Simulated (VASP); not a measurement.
# GePd (Fm-3m) in VASP: single point with PBE

Aim: the single point of GePd with PBE.

Program: VASP 6.6.1. These are calculated values, not measurements. Logs are shortened: lines on timing, memory, paths and dates and some standing lists are left out, and cuts for length are marked.

## (1) The cell of the first run

Symmetry: Fm-3m, No. 225, cubic system. The conventional cell has a = 5.215 Å, b = 5.215 Å, c = 5.215 Å, α = 90.00°, β = 90.00°, γ = 90.00°. Ge (site symmetry m-3m) has 6 Pd at 2.61 Å within 3.4 Å. Pd (site symmetry m-3m) has 6 Ge at 2.61 Å within 3.4 Å.

## (2) Single point, PBE

The input, POSCAR:

```
GePd
1.0
    0.0000000000      2.6073366418      2.6073366418
    2.6073366418      0.0000000000      2.6073366418
    2.6073366418      2.6073366418      0.0000000000
Ge Pd
1 1
Direct
    0.5000000000      0.5000000000      0.5000000000
    0.0000000000      0.0000000000      0.0000000000
```

The input, INCAR.step1:

```
PREC = Accurate
ENCUT = 410
EDIFF = 1E-6
ISMEAR = 0
SIGMA = 0.1
LREAL = F
LASPH = T
NELM = 120
ALGO = Normal
ISIF = 2
LWAVE = F
LCHARG = T
LMAXMIX = 4
GGA = PE
NBANDS = 19
GGA_COMPAT = F
NEDOS = 2001
LORBIT = 11
```

The input, KPOINTS.step1:

```
regular mesh
0
Gamma
  18 18 18
```

The input, INCAR.step2:

```
PREC = Accurate
ENCUT = 410
EDIFF = 1E-6
ISMEAR = -5
SIGMA = 0.1
LREAL = F
LASPH = T
NELM = 120
ALGO = Normal
ISIF = 2
LWAVE = F
LCHARG = F
LMAXMIX = 4
GGA = PE
LORBIT = 11
NEDOS = 1001
ICHARG = 11
GGA_COMPAT = F
```

The input, KPOINTS.step2:

```
regular mesh
0
Gamma
  27 27 27
```

Potentials or basis: VASP PAW PBE potentials, release 64 (Ge_d, Pd).

Launch:

```bash
cat potpaw_PBE.64/Ge_d/POTCAR potpaw_PBE.64/Pd/POTCAR > POTCAR
cp INCAR.step1 INCAR
cp KPOINTS.step1 KPOINTS
mpirun -np 1 vasp_std > vasp.out
cp INCAR.step2 INCAR
cp KPOINTS.step2 KPOINTS
mpirun -np 1 vasp_std > vasp.out
```

OUTCAR:

```text
PREC = Accurate
   ENCUT = 410
   EDIFF = 1E-6
   ISMEAR = -5
   LREAL = F
   LASPH = T
   NELM = 120
   ISIF = 2
   GGA = PE
   LORBIT = 11
   ICHARG = 11

 ion  position               nearest neighbor table
   1  0.500  0.500  0.500-   2 2.61   2 2.61   2 2.61   2 2.61   2 2.61   2 2.61
   2  0.000  0.000  0.000-   1 2.61   1 2.61   1 2.61   1 2.61   1 2.61   1 2.61

  LATTYP: Found a face centered cubic cell.
 ALAT       =     5.2146732836

  Lattice vectors:

 A1 = (   0.0000000000,   2.6073366418,   2.6073366418)
 A2 = (   2.6073366418,   0.0000000000,   2.6073366418)
 A3 = (   2.6073366418,   2.6073366418,   0.0000000000)

Analysis of symmetry for initial positions (statically):
=====================================================================
 Subroutine PRICEL returns:
 Original cell was already a primitive cell.

 Routine SETGRP: Setting up the symmetry group for a
 face centered cubic supercell.

 Subroutine GETGRP returns: Found 48 space group operations
 (whereof 48 operations were pure point group operations)
 out of a pool of 48 trial point group operations.

The static configuration has the point symmetry O_h .

Analysis of symmetry for dynamics (positions and initial velocities):
=====================================================================
 Subroutine PRICEL returns:
 Original cell was already a primitive cell.

 Routine SETGRP: Setting up the symmetry group for a
 face centered cubic supercell.

 Subroutine GETGRP returns: Found 48 space group operations
 (whereof 48 operations were pure point group operations)
 out of a pool of 48 trial point group operations.

The dynamic configuration has the point symmetry O_h .

 Subroutine INISYM returns: Found 48 space group operations
 (whereof 48 operations are pure point group operations),
 and found     1 'primitive' translations

----------------------------------------------------------------------------------------

                                     Primitive cell

  volume of cell :      35.4504

  direct lattice vectors                    reciprocal lattice vectors
     0.000000000  2.607336642  2.607336642    -0.191766568  0.191766568  0.191766568
     2.607336642  0.000000000  2.607336642     0.191766568 -0.191766568  0.191766568
     2.607336642  2.607336642  0.000000000     0.191766568  0.191766568 -0.191766568

  length of vectors
     3.687330841  3.687330841  3.687330841     0.332149439  0.332149439  0.332149439

  position of ions in fractional coordinates (direct lattice)
     0.500000000  0.500000000  0.500000000
     0.000000000  0.000000000  0.000000000

  ion indices of the primitive-cell ions
   primitive index   ion index
                 1           1
                 2           2

----------------------------------------------------------------------------------------

 KPOINTS: regular mesh

Automatic generation of k-mesh.
 Grid dimensions read from file:
 generate k-points for:   27   27   27

 Generating k-lattice:

  Cartesian coordinates                     Fractional coordinates (reciprocal lattice)
    -0.007102465  0.007102465  0.007102465     0.037037037  0.000000000  0.000000000
     0.007102465 -0.007102465  0.007102465     0.000000000  0.037037037  0.000000000
     0.007102465  0.007102465 -0.007102465     0.000000000  0.000000000  0.037037037

  Length of vectors
     0.012301831  0.012301831  0.012301831

  Shift w.r.t. Gamma in fractional coordinates (k-lattice)
     0.000000000  0.000000000  0.000000000

 TETIRR: Found   2653 inequivalent tetrahedra from   118098

 Subroutine IBZKPT returns following result:
 ===========================================

 Found    560 irreducible k-points:

 Following reciprocal coordinates:
            Coordinates               Weight
  0.000000  0.000000  0.000000      1.000000
  0.037037  0.000000  0.000000      8.000000
  0.074074  0.000000  0.000000      8.000000
  0.111111  0.000000  0.000000      8.000000
  0.148148  0.000000  0.000000      8.000000
  0.185185  0.000000  0.000000      8.000000
[... 16 lines left out ...]
  0.333333  0.037037  0.000000     24.000000
  0.370370  0.037037  0.000000     24.000000
 [... further k-points ...]
   k-points           NKPTS =    560   k-points in BZ     NKDIM =    560   number of bands    NBANDS=     16
   number of dos      NEDOS =   1001   number of ions     NIONS =      2
   total plane-waves  NPLWV =  13824
   dimension x,y,z NGX =    24 NGY =   24 NGZ =   24
   dimension x,y,z NGXF=    48 NGYF=   48 NGZF=   48
   ions per type =               1   1
   NGX,Y,Z   is equivalent  to a cutoff of  10.82, 10.82, 10.82 a.u.
   NGXF,Y,Z  is equivalent  to a cutoff of  21.64, 21.64, 21.64 a.u.
 SYSTEM =  unknown system
   PREC   = accura    normal or accurate (medium, high low for compatibility)
   ISTART =      0    job   : 0-new  1-cont  2-samecut
   ICHARG =     11    charge: 1-file 2-atom 10-const
   ISPIN  =      1    spin polarized calculation?
   LNONCOLLINEAR =      F non collinear calculations
   LSORBIT =      F    spin-orbit coupling
   LASPH  =      T    aspherical Exc in radial PAW
   ENCUT  =  410.0 eV  30.13 Ry    5.49 a.u.   6.09  6.09  6.09*2*pi/ulx,y,z
   NELM   =    120;   NELMIN=  2; NELMDL=  0     # of ELM steps
   EDIFF  = 0.1E-05   stopping-criterion for ELM
   LREAL  =      F    real-space projection
   EDIFFG = 0.1E-04   stopping-criterion for IOM
   NSW    =      0    number of steps for IOM
   IBRION =     -1    ionic relax: 0-MD 1-quasi-New 2-CG
   NFREE  =      0    steps in history (QN), initial steepest desc. (CG)
   ISIF   =      2    stress and relaxation
   ISYM   =      2    0-nonsym 1-usesym 2-fastsym
   POTIM  = 0.5000    time-step for ionic-motion
   TEBEG  =    0.0;   TEEND  =   0.0 temperature during run
   PSTRESS=    0.0 pullay stress
   NELECT =      24.0000    total number of electrons
   NUPDOWN=      -1.0000    fix difference up-down
   EMIN   =  10.00;   EMAX   =-10.00  energy-range for DOS
   EFERMI =   0.00;   METHOD = LEGACY
   ISMEAR =    -5;   SIGMA  =   0.10  broadening in eV -4-tet -1-fermi 0-gaus
   EFERMI_NEDOS =   21; number of points for ismear=-14 and -15
   IALGO  =     38    algorithm
   IMIX   =      4    mixing-type and parameters
     AMIX     =   0.40;   BMIX     =  1.00
     AMIX_MAG =   1.60;   BMIX_MAG =  1.00
  volume/ion in A,a.u.               =      17.73       119.62
  Fermi-wavevector in a.u.,A,eV,Ry     =   1.437490  2.716462 28.114769  2.066377
  Thomas-Fermi vector in A             =   2.556562
   LORBIT       =     11    0 simple, 1 ext, 2 COOP (PROOUT), +10 PAW based schemes
   GGA     = PE    functional components
   LHFCALC =     F    Hartree Fock is set to
   AEXX    =    0.0000 exact exchange contribution
   IVDW    =     0    specifies the selected vdW correction
   LEPSILON=     F    determine dielectric tensor
   LRPA    =     F    only Hartree local field effects (RPA)
 non-spin polarized calculation
 Fermi weights with tetrahedron method with Bloechl corrections
  energy-cutoff  :      410.00
  volume of cell :       35.45
 maximum number of plane-waves:       684

 number of electron      23.9999976 magnetization

 Free energy of the ion-electron system (eV)
  ---------------------------------------------------
  ext. energy  EPLUGINS =         0.00000000
  ---------------------------------------------------
  free energy    TOTEN  =        -9.96509017 eV

  energy without entropy =       -9.96509017  energy(sigma->0) =       -9.96509017

 E-fermi :   7.5978     XC(G=0): -11.7321

 val. band max:        7.6080264648   @ k =   0.4815   0.4444   0.0370
 cond. band min:       7.5537299848   @ k =  -0.4444   0.4444   0.1111
 fundamental gap:     -0.0542964800
 Fermi energy:         7.5978496174

 k-point     1 :       0.0000    0.0000    0.0000
  band No.  band energies     occupation
      1     -17.1226      2.00000
      2     -17.1226      2.00000
      3     -17.0975      2.00000
      4     -17.0975      2.00000
      5     -17.0975      2.00000
      6      -3.5599      2.00000
[... 8 lines left out ...]
     15      15.0867      0.00000
     16      17.5868      0.00000

 k-point     2 :       0.0370    0.0000    0.0000
  band No.  band energies     occupation
      1     -17.1225      2.00000
      2     -17.1225      2.00000
      3     -17.0976      2.00000
      4     -17.0974      2.00000
      5     -17.0974      2.00000
      6      -3.5379      2.00000
[... 8 lines left out ...]
     15      15.2164      0.00000
     16      17.4958      0.00000

 k-point     3 :       0.0741    0.0000    0.0000
  band No.  band energies     occupation
      1     -17.1221      2.00000
      2     -17.1221      2.00000
      3     -17.0975      2.00000
      4     -17.0971      2.00000
      5     -17.0971      2.00000
      6      -3.4721      2.00000
[... 8 lines left out ...]
     15      15.5377      0.00000
     16      17.2822      0.00000

 k-point     4 :       0.1111    0.0000    0.0000
  band No.  band energies     occupation
      1     -17.1214      2.00000
      2     -17.1214      2.00000
      3     -17.0972      2.00000
      4     -17.0965      2.00000
      5     -17.0965      2.00000
      6      -3.3631      2.00000
[... 8 lines left out ...]
     15      15.8441      0.00000
     16      17.1318      0.00000
[... 324 lines left out ...]
 k-point    22 :       0.2963    0.0370    0.0000
  band No.  band energies     occupation
      1     -17.1170      2.00000
      2     -17.1162      2.00000
      3     -17.0952      2.00000
      4     -17.0913      2.00000
      5     -17.0906      2.00000
      6      -2.3139      2.00000
[... 8 lines left out ...]
     15      14.4862      0.00000
     16      16.5538      0.00000

 k-point    23 :       0.3333    0.0370    0.0000
  band No.  band energies     occupation
      1     -17.1158      2.00000
      2     -17.1152      2.00000
      3     -17.0948      2.00000
      4     -17.0901      2.00000
      5     -17.0893      2.00000
      6      -2.0019      2.00000
[... 8 lines left out ...]
     15      14.1572      0.00000
     16      16.0713      0.00000

 k-point    24 :       0.3704    0.0370    0.0000
  band No.  band energies     occupation
      1     -17.1149      2.00000
      2     -17.1145      2.00000
      3     -17.0944      2.00000
      4     -17.0889      2.00000
      5     -17.0882      2.00000
      6      -1.6736      2.00000
[... 8 lines left out ...]
     15      13.9125      0.00000
     16      15.6459      0.00000

 [... further k-points ...]

------------------------ aborting loop because EDIFF is reached ----------------------------------------

  FORCE on cell =-STRESS in cart. coord.  units (eV):
  Direction    XX          YY          ZZ          XY          YZ          ZX
  --------------------------------------------------------------------------------------
  -------------------------------------------------------------------------------------
  Total       -0.0054658     -0.0054658     -0.0054658     -0.0000000     -0.0000000      0.0000000
  in kB       -0.2470275     -0.2470275     -0.2470275     -0.0000000     -0.0000000      0.0000000
  external PRESSURE =      -0.2470275 kB  Pullay stress =       0.0000000 kB

 VOLUME and BASIS-vectors are now :
 -----------------------------------------------------------------------------
  energy-cutoff  :      410.00
  volume of cell :       35.45
      direct lattice vectors                 reciprocal lattice vectors
     0.000000000  2.607336642  2.607336642    -0.191766568  0.191766568  0.191766568
     2.607336642  0.000000000  2.607336642     0.191766568 -0.191766568  0.191766568
     2.607336642  2.607336642  0.000000000     0.191766568  0.191766568 -0.191766568

 POSITION                                       TOTAL-FORCE (eV/Angst)
 -----------------------------------------------------------------------------------
      2.60734      2.60734      2.60734        -0.000000      0.000000     -0.000000
      0.00000      0.00000      0.00000         0.000000     -0.000000      0.000000
 -----------------------------------------------------------------------------------
    total drift:                                0.000000     -0.000000      0.000000

  FREE ENERGIE OF THE ION-ELECTRON SYSTEM (eV)
  ---------------------------------------------------
  free  energy   TOTEN  =        -9.9650901696 eV

  energy  without entropy=       -9.9650901696  energy(sigma->0) =       -9.96509017

 total charge

# of ion       s       p       d       tot
------------------------------------------
    1        1.184   1.020  10.039  12.244
    2        0.529   0.381   8.601   9.511
--------------------------------------------------
tot          1.713   1.401  18.640  21.755
```

Wall time 2.8 min (1 thread of Intel Xeon 8481C, shared host); peak memory 0.34 GiB.

Results:

```yaml
Valence_electrons_inside_the_program's_atomic_spheres: Ge 12.24; Pd 9.51
```

Levels at points of the mesh, in eV from the Fermi level:
| k point | band 8 | band 9 | band 10 | band 11 | band 12 | band 13 | band 14 | band 15 | band 16 |
| --- | --- | --- | --- | --- | --- | --- | --- | --- | --- |
| (0.00, 0.00, 0.00) | -3.24 | -3.24 | -3.15 | -3.15 | 2.87 | 2.87 | 2.87 | 7.49 | 9.99 |
